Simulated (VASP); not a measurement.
Computed with LDA (Ceperley-Alder, Perdew-Zunger) with spin-orbit coupling, VASP's LDA PAW potentials (set 64) (plane waves; VASP 6.6.1).

VASP input:

### KPOINTS_OPT
```
k-points along high-symmetry lines
5
Line-mode
Reciprocal
  0.000000   0.000000   0.000000 ! GAMMA
  0.500000   0.000000   0.000000 ! M

  0.500000   0.000000   0.000000 ! M
  0.333333   0.333333   0.000000 ! K

  0.333333   0.333333   0.000000 ! K
  0.000000   0.000000   0.000000 ! GAMMA

  0.000000   0.000000   0.000000 ! GAMMA
  0.000000   0.000000   0.500000 ! A

  0.000000   0.000000   0.500000 ! A
  0.500000   0.000000   0.500000 ! L

  0.500000   0.000000   0.500000 ! L
  0.333333   0.333333   0.500000 ! H

  0.333333   0.333333   0.500000 ! H
  0.000000   0.000000   0.500000 ! A

  0.500000   0.000000   0.500000 ! L
  0.500000   0.000000   0.000000 ! M

  0.333333   0.333333   0.500000 ! H
  0.333333   0.333333   0.000000 ! K
```

File KPOINTS:
```
Automatic mesh
0
Gamma
13 13 7
0 0 0
```

POSCAR:
```
Ti
1
    2.8499033210     0.0000000000     0.0000000000
   -1.4249516605     2.4680888946     0.0000000000
    0.0000000000    -0.0000000000     4.5439455774
Ti
2
Direct
  0.3333330000   0.6666670000   0.2500000000
  0.6666670000   0.3333330000   0.7500000000
```

INCAR:
```
# general
SYSTEM     = Ti
PREC       = Accurate
ENCUT      = 400
LREAL      = F   # projection in real space or not
LASPH      = T   # aspherical one-centre terms

# electronic loop
EDIFF      = 1E-6
NELM       = 100   # most electronic steps
ALGO       = Normal   # blocked Davidson
LMAXMIX    = 4

# smearing
ISMEAR     = 0   # Gaussian
SIGMA      = 0.05

# functional
GGA_COMPAT = F

# spin
MAGMOM     = 0 0 0 0 0 0
LSORBIT    = T

# output
LWAVE      = F
LCHARG     = F
```

POTCAR, in this order: Ti_sv (LDA.64 set). Program: vasp_ncl.

What VASP printed:

File OSZICAR:
```
       N       E                     dE             d eps       ncg     rms          rms(c)
DAV:   1     0.280216012485E+03    0.28022E+03   -0.10601E+04  5456   0.162E+03
DAV:   2     0.188551255622E+02   -0.26136E+03   -0.25479E+03  5528   0.508E+02
DAV:   3    -0.156983452387E+02   -0.34553E+02   -0.32844E+02  9016   0.155E+02
DAV:   4    -0.188579880797E+02   -0.31596E+01   -0.31338E+01  7768   0.453E+01
DAV:   5    -0.189993591037E+02   -0.14137E+00   -0.14133E+00  8280   0.820E+00    0.126E+01
DAV:   6    -0.170975805474E+02    0.19018E+01   -0.63162E+00  6592   0.307E+01    0.337E+00
DAV:   7    -0.170781085137E+02    0.19472E-01   -0.84339E-01  7600   0.718E+00    0.204E+00
DAV:   8    -0.171066583090E+02   -0.28550E-01   -0.26154E-01  6464   0.695E+00    0.749E-01
DAV:   9    -0.170961835731E+02    0.10475E-01   -0.53200E-02  6408   0.281E+00    0.719E-02
DAV:  10    -0.170964051551E+02   -0.22158E-03   -0.28489E-03  8360   0.406E-01    0.110E-01
DAV:  11    -0.170964679296E+02   -0.62774E-04   -0.36209E-04  6616   0.176E-01    0.336E-02
DAV:  12    -0.170964551377E+02    0.12792E-04   -0.83688E-05  6784   0.901E-02    0.128E-02
DAV:  13    -0.170964536227E+02    0.15150E-05   -0.42428E-06  6048   0.214E-02    0.242E-03
DAV:  14    -0.170964528073E+02    0.81542E-06   -0.49818E-07  3984   0.737E-03
   1 F= -.17096453E+02 E0= -.17095040E+02  d E =-.282479E-02  mag=     0.0000    -0.0000     0.0000
       N       E                     dE             ncg
```

OUTCAR:
```
------------------------ aborting loop because EDIFF is reached ----------------------------------------
  FORCE on cell =-STRESS in cart. coord.  units (eV):
  Direction    XX          YY          ZZ          XY          YZ          ZX
  --------------------------------------------------------------------------------------
  Total        0.0077874      0.0077874      0.0056666      0.0000000      0.0000000      0.0000000
  in kB        0.3903704      0.3903705      0.2840571      0.0000000      0.0000000      0.0000000
  external PRESSURE =       0.3549327 kB  Pullay stress =       0.0000000 kB
  volume of cell :       31.96
      direct lattice vectors                 reciprocal lattice vectors
     2.849903321  0.000000000  0.000000000     0.350889096  0.202585896  0.000000000
    -1.424951661  2.468088895  0.000000000     0.000000000  0.405171792  0.000000000
     0.000000000  0.000000000  4.543945577     0.000000000  0.000000000  0.220073058
 POSITION                                       TOTAL-FORCE (eV/Angst)
 -----------------------------------------------------------------------------------
     -0.00000      1.64539      1.13599         0.000000      0.000000      0.000000
      1.42495      0.82270      3.40796        -0.000000      0.000000     -0.000000
 -----------------------------------------------------------------------------------
    total drift:                               -0.000080     -0.000138     -0.000000
  FREE ENERGIE OF THE ION-ELECTRON SYSTEM (eV)
  ---------------------------------------------------
  free  energy   TOTEN  =       -17.0964528073 eV

  energy  without entropy=      -17.0936280150  energy(sigma->0) =      -17.09504041

 Ion:    1  E_soc:     -0.0115005

 Ion:    2  E_soc:     -0.0115005
```
(Selected blocks of OUTCAR.)

The structure comes from a computed database's Ti entry (P6_3/mmc); how it stands against other phases isn't given here. It was relaxed first, which changed the volume by -8 %.
